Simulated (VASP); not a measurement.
# TePb (Fm-3m) in VASP: single point with HSE06

Aim: the single point of TePb with HSE06.

All numbers are computed with VASP 6.6.1; they aren't measurements. Logs are shortened: lines on timing, memory, paths and dates and some standing lists are left out, and cuts for length are marked.

## Step 1: The cell of the first run

The structure is cubic, space group Fm-3m (No. 225). The conventional cell has a = 6.536 Å, b = 6.536 Å, c = 6.536 Å, α = 90.00°, β = 90.00°, γ = 90.00°. Pb (site symmetry m-3m) has 6 Te at 3.27 Å within 4.3 Å. Te (site symmetry m-3m) has 6 Pb at 3.27 Å within 4.3 Å.

## Step 2: Single point, HSE06

POSCAR reads:

```
TePb
1.0
    0.0000000000      3.2680360093      3.2680360093
    3.2680360093      0.0000000000      3.2680360093
    3.2680360093      3.2680360093      0.0000000000
Pb Te
1 1
Direct
    0.0000000000      0.0000000000      0.0000000000
    0.5000000000      0.5000000000      0.5000000000
```

INCAR.step1 reads:

```
SYSTEM = TePb
PREC     = Accurate       ! precision mode
ENCUT    = 520            ! plane-wave cutoff, eV
EDIFF    = 1E-5           ! SCF threshold, eV
ISMEAR   = 0              ! smearing method
SIGMA    = 0.01           ! smearing width, eV
LREAL    = .FALSE.        ! projectors in reciprocal space
LASPH    = .TRUE.         ! aspherical terms in the spheres
NELM     = 60             ! most SCF steps
ALGO     = Normal         ! electronic algorithm
ISIF     = 2              ! what is computed and relaxed
LWAVE    = .TRUE.         ! write WAVECAR
LCHARG   = .FALSE.        ! write CHGCAR
GGA      = PE             ! functional
NBANDS   = 17             ! bands
LUSENCCL = .FALSE.
```

INCAR.step2 reads:

```
SYSTEM = TePb
PREC     = Accurate       ! precision mode
ENCUT    = 520            ! plane-wave cutoff, eV
EDIFF    = 1E-6           ! SCF threshold, eV
ISMEAR   = 0              ! smearing method
SIGMA    = 0.01           ! smearing width, eV
LREAL    = .FALSE.        ! projectors in reciprocal space
LASPH    = .TRUE.         ! aspherical terms in the spheres
NELM     = 60             ! most SCF steps
ALGO     = Normal         ! electronic algorithm
ISIF     = 2              ! what is computed and relaxed
LWAVE    = .FALSE.        ! write WAVECAR
LCHARG   = .FALSE.        ! write CHGCAR
GGA      = PE             ! functional
LHFCALC  = .TRUE.         ! exact exchange
HFSCREEN = 0.2079         ! screening, 1/A
PRECFOCK = Normal       
ISTART   = 1            
NBANDS   = 17             ! bands
LUSENCCL = .FALSE.
```

KPOINTS reads:

```
regular mesh
0
G
  4 4 4
  0 0 0
```

Potentials or basis: VASP PAW PBE potentials, release 64 (Pb_d, Te).

Started as:

```sh
> cat potpaw_PBE.64/Pb_d/POTCAR potpaw_PBE.64/Te/POTCAR > POTCAR
> cp INCAR.step1 INCAR
> mpirun -np 1 vasp_std > vasp.out
> cp INCAR.step2 INCAR
> mpirun -np 1 vasp_std > vasp.out
```

OUTCAR:

```text
SYSTEM = TePb
   PREC = Accurate
   ENCUT = 520
   EDIFF = 1E-6
   ISMEAR = 0
   LREAL = .FALSE.
   LASPH = .TRUE.
   NELM = 60
   ISIF = 2
   GGA = PE
   LHFCALC = .TRUE.
   HFSCREEN = 0.2079
   PRECFOCK = Normal
   ISTART = 1

 ion  position               nearest neighbor table
   1  0.000  0.000  0.000-   2 3.27   2 3.27   2 3.27   2 3.27   2 3.27   2 3.27
   2  0.500  0.500  0.500-   1 3.27   1 3.27   1 3.27   1 3.27   1 3.27   1 3.27

  LATTYP: Found a face centered cubic cell.
 ALAT       =     6.5360720186

  Lattice vectors:

 A1 = (   0.0000000000,   3.2680360093,   3.2680360093)
 A2 = (   3.2680360093,   0.0000000000,   3.2680360093)
 A3 = (   3.2680360093,   3.2680360093,   0.0000000000)

Analysis of symmetry for initial positions (statically):
=====================================================================
 Subroutine PRICEL returns:
 Original cell was already a primitive cell.

 Routine SETGRP: Setting up the symmetry group for a
 face centered cubic supercell.

 Subroutine GETGRP returns: Found 48 space group operations
 (whereof 48 operations were pure point group operations)
 out of a pool of 48 trial point group operations.

The static configuration has the point symmetry O_h .

Analysis of symmetry for dynamics (positions and initial velocities):
=====================================================================
 Subroutine PRICEL returns:
 Original cell was already a primitive cell.

 Routine SETGRP: Setting up the symmetry group for a
 face centered cubic supercell.

 Subroutine GETGRP returns: Found 48 space group operations
 (whereof 48 operations were pure point group operations)
 out of a pool of 48 trial point group operations.

The dynamic configuration has the point symmetry O_h .

 Subroutine INISYM returns: Found 48 space group operations
 (whereof 48 operations are pure point group operations),
 and found     1 'primitive' translations

----------------------------------------------------------------------------------------

                                     Primitive cell

  volume of cell :      69.8056

  direct lattice vectors                    reciprocal lattice vectors
     0.000000000  3.268036009  3.268036009    -0.152997090  0.152997090  0.152997090
     3.268036009  0.000000000  3.268036009     0.152997090 -0.152997090  0.152997090
     3.268036009  3.268036009  0.000000000     0.152997090  0.152997090 -0.152997090

  length of vectors
     4.621700847  4.621700847  4.621700847     0.264998734  0.264998734  0.264998734

  position of ions in fractional coordinates (direct lattice)
     0.000000000  0.000000000  0.000000000
     0.500000000  0.500000000  0.500000000

  ion indices of the primitive-cell ions
   primitive index   ion index
                 1           1
                 2           2

----------------------------------------------------------------------------------------

 KPOINTS: regular mesh

Automatic generation of k-mesh.
 Grid dimensions read from file:
 generate k-points for:    4    4    4

 Generating k-lattice:

  Cartesian coordinates                     Fractional coordinates (reciprocal lattice)
    -0.038249273  0.038249273  0.038249273     0.250000000  0.000000000  0.000000000
     0.038249273 -0.038249273  0.038249273     0.000000000  0.250000000  0.000000000
     0.038249273  0.038249273 -0.038249273     0.000000000  0.000000000  0.250000000

  Length of vectors
     0.066249683  0.066249683  0.066249683

  Shift w.r.t. Gamma in fractional coordinates (k-lattice)
     0.000000000  0.000000000  0.000000000

 Subroutine IBZKPT returns following result:
 ===========================================

 Found      8 irreducible k-points:

 Following reciprocal coordinates:
            Coordinates               Weight
  0.000000  0.000000  0.000000      1.000000
  0.250000  0.000000  0.000000      8.000000
  0.500000  0.000000  0.000000      4.000000
  0.250000  0.250000  0.000000      6.000000
  0.500000  0.250000  0.000000     24.000000
 -0.250000  0.250000  0.000000     12.000000
  0.500000  0.500000  0.000000      3.000000
 -0.250000  0.500000  0.250000      6.000000
   k-points           NKPTS =      8   k-points in BZ     NKDIM =     64   number of bands    NBANDS=     17
   number of dos      NEDOS =    301   number of ions     NIONS =      2
   total plane-waves  NPLWV =  46656
   dimension x,y,z NGX =    36 NGY =   36 NGZ =   36
   dimension x,y,z NGXF=    72 NGYF=   72 NGZF=   72
   ions per type =               1   1
   NGX,Y,Z   is equivalent  to a cutoff of  12.95, 12.95, 12.95 a.u.
   NGXF,Y,Z  is equivalent  to a cutoff of  25.90, 25.90, 25.90 a.u.
 SYSTEM =  TePb
   PREC   = accura    normal or accurate (medium, high low for compatibility)
   ISTART =      1    job   : 0-new  1-cont  2-samecut
   ICHARG =      0    charge: 1-file 2-atom 10-const
   ISPIN  =      1    spin polarized calculation?
   LNONCOLLINEAR =      F non collinear calculations
   LSORBIT =      F    spin-orbit coupling
   LASPH  =      T    aspherical Exc in radial PAW
   ENCUT  =  520.0 eV  38.22 Ry    6.18 a.u.   8.59  8.59  8.59*2*pi/ulx,y,z
   NELM   =     60;   NELMIN=  2; NELMDL=  0     # of ELM steps
   EDIFF  = 0.1E-05   stopping-criterion for ELM
   LREAL  =      F    real-space projection
   EDIFFG = 0.1E-04   stopping-criterion for IOM
   NSW    =      0    number of steps for IOM
   IBRION =     -1    ionic relax: 0-MD 1-quasi-New 2-CG
   NFREE  =      0    steps in history (QN), initial steepest desc. (CG)
   ISIF   =      2    stress and relaxation
   ISYM   =      3    0-nonsym 1-usesym 2-fastsym
   POTIM  = 0.5000    time-step for ionic-motion
   TEBEG  =    0.0;   TEEND  =   0.0 temperature during run
   PSTRESS=    0.0 pullay stress
   NELECT =      20.0000    total number of electrons
   NUPDOWN=      -1.0000    fix difference up-down
   EMIN   =  10.00;   EMAX   =-10.00  energy-range for DOS
   EFERMI =   0.00;   METHOD = LEGACY
   ISMEAR =     0;   SIGMA  =   0.01  broadening in eV -4-tet -1-fermi 0-gaus
   EFERMI_NEDOS =   21; number of points for ismear=-14 and -15
   IALGO  =     38    algorithm
   IMIX   =      1    mixing-type and parameters
     AMIX     =   0.40;   BMIX     =  1.00
     AMIX_MAG =   1.60;   BMIX_MAG =  1.00
  volume/ion in A,a.u.               =      34.90       235.54
  Fermi-wavevector in a.u.,A,eV,Ry     =   1.079248  2.039483 15.847749  1.164777
  Thomas-Fermi vector in A             =   2.215208
   LORBIT       =      0    0 simple, 1 ext, 2 COOP (PROOUT), +10 PAW based schemes
   GGA     = PE    functional components
   LHFCALC =     T    Hartree Fock is set to
   PRECFOCK=normal    Normal, Fast or Accurate (Low or Medium for compatibility)
   ENCUT4O =  -1.0   cutoff for four orbital integrals eV
   NKREDX  =     1    reduce k-point grid by
   NKREDY  =     1    reduce k-point grid by
   NKREDZ  =     1    reduce k-point grid by
   AEXX    =    0.2500 exact exchange contribution
   HFSCREEN=    0.2079 screening length (either q_TF or 0.3 A-1)
   HFSCREENC=   0.2079 screening length for correlation (either q_TF or 0.3 A-1)
   ENCUTFOCK=  -1.0 apply spherical cutoff to Coloumb kernel
   IVDW    =     0    specifies the selected vdW correction
   LEPSILON=     F    determine dielectric tensor
   LRPA    =     F    only Hartree local field effects (RPA)
 non-spin polarized calculation
 Gauss-broadening in eV      SIGMA  =   0.01
  energy-cutoff  :      520.00
  volume of cell :       69.81
 maximum number of plane-waves:      1893
 NGX is ok and might be reduce to    36
  NGX = 28; NGY = 28; NGZ = 28

 number of electron      20.0000002 magnetization

 Free energy of the ion-electron system (eV)
  ---------------------------------------------------
  ext. energy  EPLUGINS =         0.00000000
  ---------------------------------------------------
  free energy    TOTEN  =        -8.96803447 eV

  energy without entropy =       -8.96803447  energy(sigma->0) =       -8.96803447

 E-fermi :   4.9542     XC(G=0):  -7.6412

 val. band max:        4.8984363816   @ k =   0.5000   0.0000   0.0000
 cond. band min:       6.0648487391   @ k =   0.5000   0.0000   0.0000
 fundamental gap:      1.1664123575
 Fermi energy:         4.9541749527

 k-point     1 :       0.0000    0.0000    0.0000
  band No.  band energies     occupation
      1     -13.5964      2.00000
      2     -13.5964      2.00000
      3     -13.5819      2.00000
      4     -13.5819      2.00000
      5     -13.5819      2.00000
      6      -8.0631      2.00000
[... 9 lines left out ...]
     16      11.3581      0.00000
     17      12.9760      0.00000

 k-point     2 :       0.2500    0.0000    0.0000
  band No.  band energies     occupation
      1     -13.6035      2.00000
      2     -13.6035      2.00000
      3     -13.5809      2.00000
      4     -13.5751      2.00000
      5     -13.5751      2.00000
      6      -7.5152      2.00000
[... 9 lines left out ...]
     16      12.5020      0.00000
     17      15.8609      0.00000

 k-point     3 :       0.5000    0.0000    0.0000
  band No.  band energies     occupation
      1     -13.6115      2.00000
      2     -13.6115      2.00000
      3     -13.5801      2.00000
      4     -13.5674      2.00000
      5     -13.5674      2.00000
      6      -6.5688      2.00000
[... 9 lines left out ...]
     16      14.9729      0.00000
     17      14.9729      0.00000

 k-point     4 :       0.2500    0.2500    0.0000
  band No.  band energies     occupation
      1     -13.6208      2.00000
      2     -13.5916      2.00000
      3     -13.5861      2.00000
      4     -13.5711      2.00000
      5     -13.5711      2.00000
      6      -7.3449      2.00000
[... 9 lines left out ...]
     16      14.0966      0.00000
     17      14.0967      0.00000

 k-point     5 :       0.5000    0.2500    0.0000
  band No.  band energies     occupation
      1     -13.6310      2.00000
      2     -13.5986      2.00000
      3     -13.5821      2.00000
      4     -13.5676      2.00000
      5     -13.5641      2.00000
      6      -6.4667      2.00000
[... 9 lines left out ...]
     16      15.4053      0.00000
     17      16.1816      0.00000

 k-point     6 :      -0.2500    0.2500    0.0000
  band No.  band energies     occupation
      1     -13.6142      2.00000
      2     -13.6082      2.00000
      3     -13.5763      2.00000
      4     -13.5717      2.00000
      5     -13.5703      2.00000
      6      -6.7528      2.00000
[... 9 lines left out ...]
     16      14.2225      0.00000
     17      15.0170      0.00000

 k-point     7 :       0.5000    0.5000    0.0000
  band No.  band energies     occupation
      1     -13.6523      2.00000
      2     -13.5904      2.00000
      3     -13.5869      2.00000
      4     -13.5595      2.00000
      5     -13.5595      2.00000
      6      -6.3124      2.00000
[... 9 lines left out ...]
     16      16.3801      0.00000
     17      16.7587      0.00000

 k-point     8 :      -0.2500    0.5000    0.2500
  band No.  band energies     occupation
      1     -13.6360      2.00000
      2     -13.5997      2.00000
      3     -13.5755      2.00000
      4     -13.5755      2.00000
      5     -13.5596      2.00000
      6      -6.1557      2.00000
[... 9 lines left out ...]
     16      16.6737      0.00000
     17      16.7013      0.00000

------------------------ aborting loop because EDIFF is reached ----------------------------------------

  FORCE on cell =-STRESS in cart. coord.  units (eV):
  Direction    XX          YY          ZZ          XY          YZ          ZX
  --------------------------------------------------------------------------------------
  -------------------------------------------------------------------------------------
  Total       -0.2282696     -0.2282696     -0.2282696     -0.0000000     -0.0000000      0.0000000
  in kB       -5.2392393     -5.2392393     -5.2392393     -0.0000000     -0.0000000      0.0000000
  external PRESSURE =      -5.2392393 kB  Pullay stress =       0.0000000 kB

 VOLUME and BASIS-vectors are now :
 -----------------------------------------------------------------------------
  energy-cutoff  :      520.00
  volume of cell :       69.81
      direct lattice vectors                 reciprocal lattice vectors
     0.000000000  3.268036009  3.268036009    -0.152997090  0.152997090  0.152997090
     3.268036009  0.000000000  3.268036009     0.152997090 -0.152997090  0.152997090
     3.268036009  3.268036009  0.000000000     0.152997090  0.152997090 -0.152997090

 POSITION                                       TOTAL-FORCE (eV/Angst)
 -----------------------------------------------------------------------------------
      0.00000      0.00000      0.00000         0.000000     -0.000000     -0.000000
      3.26804      3.26804      3.26804         0.000000      0.000000      0.000000
 -----------------------------------------------------------------------------------
    total drift:                                0.000005      0.000003     -0.000001

  FREE ENERGIE OF THE ION-ELECTRON SYSTEM (eV)
  ---------------------------------------------------
  free  energy   TOTEN  =        -8.9680344653 eV

  energy  without entropy=       -8.9680344653  energy(sigma->0) =       -8.96803447
```

Run time: 9.5 min. Hardware: 1 × NVIDIA H100 80GB with 1 thread of AMD EPYC 7R13 (Zen 3), shared host; peak memory 1.3 GiB.

What came out:

* Free energy: -8.9680 eV
* Pressure: -0.5 GPa
* Band gap on the k mesh: 1.17 eV

Levels at points of the mesh, in eV from the valence-band top:
```
           k point  band 7  band 8  band 9  band 10  band 11  band 12  band 13  band 14
(0.00, 0.00, 0.00)   -6.01   -1.43   -1.43    -1.43     4.73     4.73     4.73     6.46
(0.50, 0.00, 0.00)   -9.19   -0.98   -0.98     0.00     1.17     1.75     1.75     9.11
(0.50, 0.50, 0.00)   -7.79   -4.77   -2.96    -2.96     3.87     6.15     6.15     7.41
```

Caveat: the PAW data sets were made with another functional, which shifts forces and pressure a little; spin-orbit coupling is left out, which moves the levels of the heavy elements. A k mesh can miss the band edges.
